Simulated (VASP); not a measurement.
# NbB2 (P6/mmm) in VASP: single point with PBEsol

Aim: the single point of NbB2 with PBEsol.

Program: VASP 6.6.1. These are calculated values, not measurements. Logs are shortened: lines on timing, memory, paths and dates and some standing lists are left out, and cuts for length are marked.

## Step 1: The cell of the first run

Symmetry: P6/mmm, No. 191, hexagonal system. Conventional cell: a = 3.094 Å, b = 3.094 Å, c = 3.291 Å, α = 90.00°, β = 90.00°, γ = 120.00°. Within 3.3 Å of Nb (site symmetry 6/mmm) lie 12 B at 2.43 Å and 8 Nb at 3.09 to 3.29 Å. B (site symmetry -6m2) has 3 B at 1.79 Å and 6 Nb at 2.43 Å within 2.5 Å.

## Step 2: Single point, PBEsol

Input file INCAR:

```
SYSTEM = NbB2
PREC = Accurate ; ENCUT = 500
EDIFF = 1E-6 ; ISMEAR = 0
SIGMA = 0.1 ; LREAL = .FALSE.
LASPH = .TRUE. ; NELM = 120
ALGO = Normal ; ISIF = 2
LWAVE = .FALSE. ; LCHARG = .FALSE.
GGA = PS ; NBANDS = 16
GGA_COMPAT = .FALSE.
```

Input file KPOINTS:

```
regular mesh
0
G
  15 15 12
  0 0 0
```

Input file POSCAR:

```
NbB2
1.0
    3.0944092772      0.0000000000      0.0000000000
   -1.5472046386      2.6798370437      0.0000000000
    0.0000000000      0.0000000000      3.2914835614
Nb B
1 2
Direct
    0.0000000000      0.0000000000      0.0000000000
    0.3333333333      0.6666666667      0.5000000000
    0.6666666667      0.3333333333      0.5000000000
```

Potentials or basis: VASP PAW PBE potentials, release 64 (Nb_sv, B).

The run is started by

```
$ cat potpaw_PBE.64/Nb_sv/POTCAR potpaw_PBE.64/B/POTCAR > POTCAR
$ mpirun -np 1 vasp_std > vasp.out
```

OUTCAR:

```text
SYSTEM = NbB2
   PREC = Accurate
   ENCUT = 500
   EDIFF = 1E-6
   ISMEAR = 0
   LREAL = .FALSE.
   LASPH = .TRUE.
   NELM = 120
   ISIF = 2
   GGA = PS

 ion  position               nearest neighbor table
   1  0.000  0.000  0.000-   2 2.43   3 2.43   2 2.43   3 2.43   2 2.43   2 2.43   3 2.43   3 2.43
                             3 2.43   3 2.43   2 2.43   2 2.43
   2  0.333  0.667  0.500-   3 1.79   3 1.79   3 1.79   1 2.43   1 2.43   1 2.43   1 2.43   1 2.43
                             1 2.43
   3  0.667  0.333  0.500-   2 1.79   2 1.79   2 1.79   1 2.43   1 2.43   1 2.43   1 2.43   1 2.43
                             1 2.43

  LATTYP: Found a hexagonal cell.
 ALAT       =     3.0944092772
 C/A-ratio  =     1.0636872070

  Lattice vectors:

 A1 = (   3.0944092772,   0.0000000000,   0.0000000000)
 A2 = (  -1.5472046386,   2.6798370437,   0.0000000000)
 A3 = (   0.0000000000,   0.0000000000,   3.2914835614)

Analysis of symmetry for initial positions (statically):
=====================================================================
 Subroutine PRICEL returns:
 Original cell was already a primitive cell.

 Routine SETGRP: Setting up the symmetry group for a
 hexagonal supercell.

 Subroutine GETGRP returns: Found 24 space group operations
 (whereof 24 operations were pure point group operations)
 out of a pool of 24 trial point group operations.

The static configuration has the point symmetry D_6h.

Analysis of symmetry for dynamics (positions and initial velocities):
=====================================================================
 Subroutine PRICEL returns:
 Original cell was already a primitive cell.

 Routine SETGRP: Setting up the symmetry group for a
 hexagonal supercell.

 Subroutine GETGRP returns: Found 24 space group operations
 (whereof 24 operations were pure point group operations)
 out of a pool of 24 trial point group operations.

The dynamic configuration has the point symmetry D_6h.

 Subroutine INISYM returns: Found 24 space group operations
 (whereof 24 operations are pure point group operations),
 and found     1 'primitive' translations

----------------------------------------------------------------------------------------

                                     Primitive cell

  volume of cell :      27.2947

  direct lattice vectors                    reciprocal lattice vectors
     3.094409277  0.000000000  0.000000000     0.323163457  0.186578509  0.000000000
    -1.547204639  2.679837044  0.000000000     0.000000000  0.373157018  0.000000000
     0.000000000  0.000000000  3.291483561     0.000000000  0.000000000  0.303814369

  length of vectors
     3.094409277  3.094409277  3.291483561     0.373157018  0.373157018  0.303814369

  position of ions in fractional coordinates (direct lattice)
     0.000000000  0.000000000  0.000000000
     0.333333333  0.666666667  0.500000000
     0.666666667  0.333333333  0.500000000

  ion indices of the primitive-cell ions
   primitive index   ion index
                 1           1
                 2           2
                 3           3

----------------------------------------------------------------------------------------

 KPOINTS: regular mesh

Automatic generation of k-mesh.
 Grid dimensions read from file:
 generate k-points for:   15   15   12

 Generating k-lattice:

  Cartesian coordinates                     Fractional coordinates (reciprocal lattice)
     0.021544230  0.012438567  0.000000000     0.066666667  0.000000000  0.000000000
     0.000000000  0.024877135  0.000000000     0.000000000  0.066666667  0.000000000
     0.000000000  0.000000000  0.025317864     0.000000000  0.000000000  0.083333333

  Length of vectors
     0.024877135  0.024877135  0.025317864

  Shift w.r.t. Gamma in fractional coordinates (k-lattice)
     0.000000000  0.000000000  0.000000000

 Subroutine IBZKPT returns following result:
 ===========================================

 Found    189 irreducible k-points:

 Following reciprocal coordinates:
            Coordinates               Weight
  0.000000  0.000000  0.000000      1.000000
  0.066667  0.000000  0.000000      6.000000
  0.133333  0.000000  0.000000      6.000000
  0.200000  0.000000  0.000000      6.000000
  0.266667  0.000000  0.000000      6.000000
  0.333333  0.000000  0.000000      6.000000
[... 16 lines left out ...]
  0.333333  0.200000  0.000000     12.000000
  0.400000  0.200000  0.000000      6.000000
 [... further k-points ...]
   k-points           NKPTS =    189   k-points in BZ     NKDIM =    189   number of bands    NBANDS=     16
   number of dos      NEDOS =    301   number of ions     NIONS =      3
   total plane-waves  NPLWV =  13824
   dimension x,y,z NGX =    24 NGY =   24 NGZ =   24
   dimension x,y,z NGXF=    48 NGYF=   48 NGZF=   48
   ions per type =               1   2
   NGX,Y,Z   is equivalent  to a cutoff of  12.89, 12.89, 12.12 a.u.
   NGXF,Y,Z  is equivalent  to a cutoff of  25.79, 25.79, 24.24 a.u.
 SYSTEM =  NbB2
   PREC   = accura    normal or accurate (medium, high low for compatibility)
   ISTART =      0    job   : 0-new  1-cont  2-samecut
   ICHARG =      2    charge: 1-file 2-atom 10-const
   ISPIN  =      1    spin polarized calculation?
   LNONCOLLINEAR =      F non collinear calculations
   LSORBIT =      F    spin-orbit coupling
   LASPH  =      T    aspherical Exc in radial PAW
   ENCUT  =  500.0 eV  36.75 Ry    6.06 a.u.   5.64  5.64  6.00*2*pi/ulx,y,z
   NELM   =    120;   NELMIN=  2; NELMDL= -5     # of ELM steps
   EDIFF  = 0.1E-05   stopping-criterion for ELM
   LREAL  =      F    real-space projection
   EDIFFG = 0.1E-04   stopping-criterion for IOM
   NSW    =      0    number of steps for IOM
   IBRION =     -1    ionic relax: 0-MD 1-quasi-New 2-CG
   NFREE  =      0    steps in history (QN), initial steepest desc. (CG)
   ISIF   =      2    stress and relaxation
   ISYM   =      2    0-nonsym 1-usesym 2-fastsym
   POTIM  = 0.5000    time-step for ionic-motion
   TEBEG  =    0.0;   TEEND  =   0.0 temperature during run
   PSTRESS=    0.0 pullay stress
   NELECT =      19.0000    total number of electrons
   NUPDOWN=      -1.0000    fix difference up-down
   EMIN   =  10.00;   EMAX   =-10.00  energy-range for DOS
   EFERMI =   0.00;   METHOD = LEGACY
   ISMEAR =     0;   SIGMA  =   0.10  broadening in eV -4-tet -1-fermi 0-gaus
   EFERMI_NEDOS =   21; number of points for ismear=-14 and -15
   IALGO  =     38    algorithm
   IMIX   =      4    mixing-type and parameters
     AMIX     =   0.40;   BMIX     =  1.00
     AMIX_MAG =   1.60;   BMIX_MAG =  1.00
  volume/ion in A,a.u.               =       9.10        61.40
  Fermi-wavevector in a.u.,A,eV,Ry     =   1.450886  2.741778 28.641236  2.105071
  Thomas-Fermi vector in A             =   2.568447
   LORBIT       =      0    0 simple, 1 ext, 2 COOP (PROOUT), +10 PAW based schemes
   GGA     = PS    functional components
   LHFCALC =     F    Hartree Fock is set to
   AEXX    =    0.0000 exact exchange contribution
   IVDW    =     0    specifies the selected vdW correction
   LEPSILON=     F    determine dielectric tensor
   LRPA    =     F    only Hartree local field effects (RPA)
 non-spin polarized calculation
 Gauss-broadening in eV      SIGMA  =   0.10
  energy-cutoff  :      500.00
  volume of cell :       27.29
 maximum number of plane-waves:       721
 NGX is ok and might be reduce to    24
   NGX = 11   NGY = 11   NGZ = 13

 number of electron      19.0000000 magnetization

 Free energy of the ion-electron system (eV)
  ---------------------------------------------------
  ext. energy  EPLUGINS =         0.00000000
  ---------------------------------------------------
  free energy    TOTEN  =       -27.40798218 eV

  energy without entropy =      -27.40349065  energy(sigma->0) =      -27.40573641

 E-fermi :  12.6489     XC(G=0): -13.2387

 val. band max:       12.6273861890   @ k =   0.2667   0.2000   0.2500
 cond. band min:      12.6525605798   @ k =   0.3333   0.0667   0.1667
 fundamental gap:      0.0251743908
 Fermi energy:        12.6488758861

 k-point     1 :       0.0000    0.0000    0.0000
  band No.  band energies     occupation
      1     -42.9976      2.00000
      2     -19.2080      2.00000
      3     -18.7555      2.00000
      4     -18.7555      2.00000
      5      -1.7201      2.00000
      6       8.2321      2.00000
[... 8 lines left out ...]
     15      16.9005      0.00000
     16      16.9824      0.00000

 k-point     2 :       0.0667    0.0000    0.0000
  band No.  band energies     occupation
      1     -42.9936      2.00000
      2     -19.2022      2.00000
      3     -18.7908      2.00000
      4     -18.7634      2.00000
      5      -1.6274      2.00000
      6       7.9972      2.00000
[... 8 lines left out ...]
     15      17.4549      0.00000
     16      17.6421      0.00000

 k-point     3 :       0.1333    0.0000    0.0000
  band No.  band energies     occupation
      1     -42.9824      2.00000
      2     -19.1860      2.00000
      3     -18.8896      2.00000
      4     -18.7856      2.00000
      5      -1.3559      2.00000
      6       7.3874      2.00000
[... 8 lines left out ...]
     15      18.3099      0.00000
     16      18.9150      0.00000

 k-point     4 :       0.2000    0.0000    0.0000
  band No.  band energies     occupation
      1     -42.9658      2.00000
      2     -19.1619      2.00000
      3     -19.0325      2.00000
      4     -18.8182      2.00000
      5      -0.9237      2.00000
      6       6.5752      2.00000
[... 8 lines left out ...]
     15      18.8464      0.00000
     16      19.6749      0.00000
[... 324 lines left out ...]
 k-point    22 :       0.2667    0.2000    0.0000
  band No.  band energies     occupation
      1     -42.9102      2.00000
      2     -19.3784      2.00000
      3     -19.0814      2.00000
      4     -19.0409      2.00000
      5       1.2149      2.00000
      6       4.4851      2.00000
[... 8 lines left out ...]
     15      20.1017      0.00000
     16      22.1724      0.00000

 k-point    23 :       0.3333    0.2000    0.0000
  band No.  band energies     occupation
      1     -42.9009      2.00000
      2     -19.4219      2.00000
      3     -19.0897      2.00000
      4     -19.0680      2.00000
      5       2.0078      2.00000
      6       3.7366      2.00000
[... 8 lines left out ...]
     15      20.7142      0.00000
     16      22.0828      0.00000

 k-point    24 :       0.4000    0.2000    0.0000
  band No.  band energies     occupation
      1     -42.8977      2.00000
      2     -19.4366      2.00000
      3     -19.1076      2.00000
      4     -19.0632      2.00000
      5       2.7007      2.00000
      6       3.0488      2.00000
[... 8 lines left out ...]
     15      21.1820      0.00000
     16      21.8634      0.00000

 [... further k-points ...]
[... 5 lines left out ...]
  --------------------------------------------------------------------------------------
  -------------------------------------------------------------------------------------
  Total       -0.0138788     -0.0138788     -0.0568774      0.0000000     -0.0000000      0.0000000
  in kB       -0.8146752     -0.8146752     -3.3386627      0.0000000     -0.0000000      0.0000000
  external PRESSURE =      -1.6560044 kB  Pullay stress =       0.0000000 kB

 VOLUME and BASIS-vectors are now :
 -----------------------------------------------------------------------------
  energy-cutoff  :      500.00
  volume of cell :       27.29
      direct lattice vectors                 reciprocal lattice vectors
     3.094409277  0.000000000  0.000000000     0.323163457  0.186578509  0.000000000
    -1.547204639  2.679837044  0.000000000     0.000000000  0.373157018  0.000000000
     0.000000000  0.000000000  3.291483561     0.000000000  0.000000000  0.303814369

 POSITION                                       TOTAL-FORCE (eV/Angst)
 -----------------------------------------------------------------------------------
      0.00000      0.00000      0.00000        -0.000000      0.000000     -0.000000
     -0.00000      1.78656      1.64574        -0.000000     -0.000000      0.000000
      1.54720      0.89328      1.64574         0.000000      0.000000     -0.000000
 -----------------------------------------------------------------------------------
    total drift:                               -0.000000      0.000000      0.000000

  FREE ENERGIE OF THE ION-ELECTRON SYSTEM (eV)
  ---------------------------------------------------
  free  energy   TOTEN  =       -27.4079821760 eV

  energy  without entropy=      -27.4034906455  energy(sigma->0) =      -27.40573641
```

Wall time 35 s (1 thread of Intel Xeon Platinum 8375C at 2.90GHz (Ice Lake), shared host); peak memory 0.19 GiB.

Results:

```yaml
Free_energy: -27.4080 eV
Pressure: -0.2 GPa
Band_gap_on_the_k_mesh: zero (an odd number of electrons rules out a gap without spin polarisation)
```

Caveat: the PAW data sets were made with another functional, which shifts forces and pressure a little.

The gap in the log of VASP goes by the Fermi energy; the results here count the filled bands.